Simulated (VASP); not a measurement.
Calculation: PBE GGA, VASP's PBE PAW potentials (set 64) (plane waves; VASP).

The input files of a VASP run:

INCAR:
```
! general
SYSTEM   =  Sr
PREC     =  Accurate
ENCUT    =  300
LREAL    =  F
LASPH    =  T   ! aspherical one-centre terms

! electronic loop
EDIFF    =  1E-6
NELM     =  100   ! most electronic steps
ALGO     =  Normal   ! blocked Davidson
LMAXMIX  =  4

! smearing
ISMEAR   =  -1   ! Fermi-Dirac
SIGMA    =  0.1   ! width (eV)

! functional
GGA      =  PE   ! PBE

! ions
ISIF     =  2   ! forces and stress, cell fixed

! output
LWAVE    =  F
LCHARG   =  F
```

**KPOINTS**
```
Automatic mesh
0
Gamma
8 8 8
0 0 0
```

POSCAR:
```
Sr
1
    0.0000000000     2.9163390000     2.9163390000
    2.9163390000     0.0000000000     2.9163390000
    2.9163390000     2.9163390000     0.0000000000
Sr
1
Direct
  0.0000000000   0.0000000000   0.0000000000
```

POTCAR, in this order: Sr_sv (PBE.64 set). Program: vasp_std.

What VASP printed:

File OUTCAR:
```
 ion  position               nearest neighbor table
   1  0.000  0.000  0.000-
  LATTYP: Found a face centered cubic cell.
 ALAT       =     5.8326780000
 Subroutine PRICEL returns:
 Original cell was already a primitive cell.
 Subroutine GETGRP returns: Found 48 space group operations
The static configuration has the point symmetry O_h .
The dynamic configuration has the point symmetry O_h .
 Subroutine INISYM returns: Found 48 space group operations
 Subroutine IBZKPT returns following result:
 Found     29 irreducible k-points:

 Following reciprocal coordinates:
            Coordinates               Weight
  0.000000  0.000000  0.000000      1.000000
  0.125000  0.000000  0.000000      8.000000
  0.250000  0.000000  0.000000      8.000000
  0.375000  0.000000  0.000000      8.000000
  0.500000  0.000000  0.000000      4.000000
  0.125000  0.125000  0.000000      6.000000
  0.250000  0.125000  0.000000     24.000000
  0.375000  0.125000  0.000000     24.000000
  0.500000  0.125000  0.000000     24.000000
 -0.375000  0.125000  0.000000     24.000000
 -0.250000  0.125000  0.000000     24.000000
 -0.125000  0.125000  0.000000     12.000000
  0.250000  0.250000  0.000000      6.000000
  0.375000  0.250000  0.000000     24.000000
  0.500000  0.250000  0.000000     24.000000
 -0.375000  0.250000  0.000000     24.000000
 -0.250000  0.250000  0.000000     12.000000
  0.375000  0.375000  0.000000      6.000000
  0.500000  0.375000  0.000000     24.000000
 -0.375000  0.375000  0.000000     12.000000
  0.500000  0.500000  0.000000      3.000000
  0.375000  0.250000  0.125000     24.000000
  0.500000  0.250000  0.125000     48.000000
 -0.375000  0.250000  0.125000     24.000000
  0.500000  0.375000  0.125000     24.000000
 -0.375000  0.375000  0.125000     48.000000
 -0.250000  0.375000  0.125000     24.000000
 -0.375000  0.500000  0.125000     12.000000
 -0.250000  0.500000  0.250000      6.000000
   k-points           NKPTS =     29   k-points in BZ     NKDIM =     29   number of bands    NBANDS=      9
   number of dos      NEDOS =    301   number of ions     NIONS =      1
   total plane-waves  NPLWV =  13824
   dimension x,y,z NGX =    24 NGY =   24 NGZ =   24
   dimension x,y,z NGXF=    48 NGYF=   48 NGZF=   48
   ions per type =               1
   PREC   = accura    normal or accurate (medium, high low for compatibility)
   ISTART =      0    job   : 0-new  1-cont  2-samecut
   ICHARG =      2    charge: 1-file 2-atom 10-const
   ISPIN  =      1    spin polarized calculation?
   LNONCOLLINEAR =      F non collinear calculations
   LSORBIT =      F    spin-orbit coupling
   INIWAV =      1    electr: 0-lowe 1-rand  2-diag
   ENCUT  =  300.0 eV  22.05 Ry    4.70 a.u.   5.82  5.82  5.82*2*pi/ulx,y,z
   NELM   =    100;   NELMIN=  2; NELMDL= -5     # of ELM steps
   EDIFF  = 0.1E-05   stopping-criterion for ELM
   LREAL  =      F    real-space projection
   NLSPLINE    = F    spline interpolate recip. space projectors
   LMAXMIX     =    4 max onsite mixed and CHGCAR
   VOSKOWN=      0    Vosko Wilk Nusair interpolation
   EDIFFG = 0.1E-04   stopping-criterion for IOM
   NSW    =      0    number of steps for IOM
   NBLOCK =      1;   KBLOCK =      1    inner block; outer block
   IBRION =     -1    ionic relax: 0-MD 1-quasi-New 2-CG
   NFREE  =      0    steps in history (QN), initial steepest desc. (CG)
   ISIF   =      2    stress and relaxation
   ISYM   =      2    0-nonsym 1-usesym 2-fastsym
   TEIN   =    0.0    initial temperature
   TEBEG  =    0.0;   TEEND  =   0.0 temperature during run
   SMASS  =  -3.00    Nose mass-parameter (am)
   PSTRESS=    0.0 pullay stress
...
```

**OSZICAR**
```
       N       E                     dE             d eps       ncg     rms          rms(c)
DAV:   1     0.267802207769E+02    0.26780E+02   -0.38069E+03   530   0.646E+02
DAV:   2    -0.750207674260E+00   -0.27530E+02   -0.27342E+02   613   0.137E+02
DAV:   3    -0.161322711029E+01   -0.86302E+00   -0.85809E+00   744   0.206E+01
DAV:   4    -0.163990285320E+01   -0.26676E-01   -0.26651E-01   756   0.358E+00
DAV:   5    -0.164093364015E+01   -0.10308E-02   -0.10307E-02   791   0.416E-01    0.122E+01
DAV:   6    -0.163893866430E+01    0.19950E-02   -0.57331E-03   662   0.970E-01    0.698E+00
DAV:   7    -0.163793959712E+01    0.99907E-03   -0.98431E-03   617   0.124E+00    0.257E-01
DAV:   8    -0.163794396091E+01   -0.43638E-05   -0.17027E-03   788   0.233E-01    0.103E-01
DAV:   9    -0.163795337989E+01   -0.94190E-05   -0.21939E-05   712   0.404E-02    0.389E-02
DAV:  10    -0.163797961645E+01   -0.26237E-04   -0.12371E-05   664   0.387E-02    0.952E-03
DAV:  11    -0.163797873267E+01    0.88379E-06   -0.46097E-07   378   0.648E-03
   1 F= -.16379787E+01 E0= -.16204899E+01  d E =-.349776E-01
```

File OUTCAR:
```
------------------------ aborting loop because EDIFF is reached ----------------------------------------
  FORCE on cell =-STRESS in cart. coord.  units (eV):
  Direction    XX          YY          ZZ          XY          YZ          ZX
  --------------------------------------------------------------------------------------
  Total        0.4188308      0.4188308      0.4188308      0.0000000     -0.0000000      0.0000000
  in kB       13.5271143     13.5271143     13.5271143      0.0000000     -0.0000000      0.0000000
  external PRESSURE =      13.5271143 kB  Pullay stress =       0.0000000 kB
  volume of cell :       49.61
      direct lattice vectors                 reciprocal lattice vectors
     0.000000000  2.916339000  2.916339000    -0.171447832  0.171447832  0.171447832
     2.916339000  0.000000000  2.916339000     0.171447832 -0.171447832  0.171447832
     2.916339000  2.916339000  0.000000000     0.171447832  0.171447832 -0.171447832
 POSITION                                       TOTAL-FORCE (eV/Angst)
 -----------------------------------------------------------------------------------
      0.00000      0.00000      0.00000        -0.000000      0.000000     -0.000000
 -----------------------------------------------------------------------------------
    total drift:                                0.000000      0.000000      0.000000
  FREE ENERGIE OF THE ION-ELECTRON SYSTEM (eV)
  ---------------------------------------------------
  free  energy   TOTEN  =        -1.6379787327 eV

  energy  without entropy=       -1.6030011499  energy(sigma->0) =       -1.62048994
```
(Selected blocks of OUTCAR.)

OUTCAR:
```
 val. band max:        1.7842008870   @ k =  -0.3750   0.3750   0.0000

 cond. band min:       1.9477426354   @ k =  -0.2500   0.5000   0.2500


 Fermi energy:         1.9260285426

 k-point     1 :       0.0000    0.0000    0.0000
  band No.  band energies     occupation
      1     -34.4692      2.00000
      2     -16.3329      2.00000
      3     -16.3329      2.00000
      4     -16.3329      2.00000
      5      -1.8493      2.00000
      6       4.4065      0.00000
      7       4.4065      0.00000
      8       4.4065      0.00000
      9       6.0461      0.00000

 k-point     2 :       0.1250    0.0000    0.0000
  band No.  band energies     occupation
      1     -34.4659      2.00000
      2     -16.3757      2.00000
      3     -16.3386      2.00000
      4     -16.3386      2.00000
      5      -1.5739      2.00000
      6       4.0083      0.00000
      7       4.5258      0.00000
      8       4.5258      0.00000
      9       5.8920      0.00000

 k-point     3 :       0.2500    0.0000    0.0000
  band No.  band energies     occupation
      1     -34.4579      2.00000
      2     -16.4767      2.00000
      3     -16.3520      2.00000
      4     -16.3520      2.00000
      5      -0.8199      2.00000
      6       3.2546      0.00000
      7       4.5731      0.00000
      8       4.5731      0.00000
      9       5.9808      0.00000

 k-point     4 :       0.3750    0.0000    0.0000
  band No.  band energies     occupation
      1     -34.4499      2.00000
      2     -16.5749      2.00000
      3     -16.3653      2.00000
      4     -16.3653      2.00000
      5       0.1708      2.00000
      6       2.5597      0.00354
      7       4.3435      0.00000
      8       4.3436      0.00000
      9       6.7041      0.00000

 k-point     5 :       0.5000    0.0000    0.0000
  band No.  band energies     occupation
      1     -34.4466      2.00000
      2     -16.6146      2.00000
      3     -16.3708      2.00000
...
```

At this cut-off the stress carries a Pulay error, which pulls relaxed volumes low.

The structure is a typed Sr crystal (Fm-3m). Its lattice was scaled by 0.98 before the run, which makes the volume 5.9 % smaller than that of the typed cell, and the cell was held fixed, not relaxed.
